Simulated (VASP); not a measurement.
A convergence study with VASP on HfN (rock salt): a few settings are varied, all else stays as given below, so the limit is that of these other settings. The cell's lengths are 1 % over those of the tabulated start and one atom is moved, so it is off equilibrium.

```xyz
2
Lattice="0.0000 2.2826 2.2826 2.2826 0.0000 2.2826 2.2826 2.2826 0.0000" Properties=species:S:1:pos:R:3 pbc="T T T"
Hf     0.0000     0.0000     0.0000
N      2.3432     2.2826     2.2826
```

These are LDA (Ceperley-Alder, Perdew-Zunger), VASP's LDA PAW potentials (set 64) (plane waves; VASP) values and carry that method's errors. The last row used: ADDGRID = .TRUE., 600 eV cut-off, 15×15×15 Γ-centred mesh, first-order Methfessel-Paxton smearing of 0.10 eV, potentials Hf_pv N.

Unless said otherwise, spin-orbit coupling is left out, though it shifts the bands of the heavy elements here.

```tsv
setting	E (eV/atom)	pressure (GPa)	largest force (eV/Å)	plane waves
ADDGRID = unset, ENCUT = 300, PREC = Low	-11.8790	___	___	295
ADDGRID = unset, ENCUT = 300, PREC = Normal	-11.8790	-37.12	0.570	295
ADDGRID = .TRUE., ENCUT = 300, PREC = Normal	-11.8790	-37.12	0.570	295
ADDGRID = unset, ENCUT = 300, PREC = Accurate	-11.8780	-37.01	0.570	295
ADDGRID = .TRUE., ENCUT = 300, PREC = Accurate	-11.8780	-37.01	0.570	295
ADDGRID = unset, ENCUT = 400, PREC = Low	-11.8803	-20.80	0.594	445
ADDGRID = unset, ENCUT = 400, PREC = Normal	-11.8802	-20.75	0.593	445
ADDGRID = .TRUE., ENCUT = 400, PREC = Normal	-11.8802	-20.75	0.593	445
ADDGRID = unset, ENCUT = 400, PREC = Accurate	-11.8792	-20.80	0.593	445
ADDGRID = .TRUE., ENCUT = 400, PREC = Accurate	-11.8792	-20.80	0.593	445
ADDGRID = unset, ENCUT = 500, PREC = Low	-11.8792	-17.91	0.595	620
ADDGRID = unset, ENCUT = 500, PREC = Normal	-11.8791	-17.87	0.594	620
ADDGRID = .TRUE., ENCUT = 500, PREC = Normal	-11.8791	-17.87	0.594	620
ADDGRID = unset, ENCUT = 500, PREC = Accurate	-11.8791	-17.87	0.594	620
ADDGRID = .TRUE., ENCUT = 500, PREC = Accurate	-11.8791	-17.87	0.594	620
ADDGRID = unset, ENCUT = 600, PREC = Low	-11.8793	___	___	821
ADDGRID = unset, ENCUT = 600, PREC = Normal	-11.8793	-17.84	0.594	821
ADDGRID = .TRUE., ENCUT = 600, PREC = Normal	-11.8793	-17.84	0.594	821
ADDGRID = unset, ENCUT = 600, PREC = Accurate	-11.8793	-17.84	0.594	821
ADDGRID = .TRUE., ENCUT = 600, PREC = Accurate	-11.8793	-17.84	0.594	821
```

Q: What belongs in the gaps?

A: 
- ADDGRID = unset, ENCUT = 300, PREC = Low, pressure (GPa): -37.17
- ADDGRID = unset, ENCUT = 300, PREC = Low, largest force (eV/Å): 0.571
- ADDGRID = unset, ENCUT = 600, PREC = Low, pressure (GPa): -17.85
- ADDGRID = unset, ENCUT = 600, PREC = Low, largest force (eV/Å): 0.592

Left out are rungs that failed or repeat a setting and relaxations that didn't move; long series are thinned to 24 rows.

The compound is HfN in the rock salt structure. The cell was not relaxed at this level, it is distorted from the ideal structure. The electron count is odd and the run is not spin-polarised, which forces a metal.
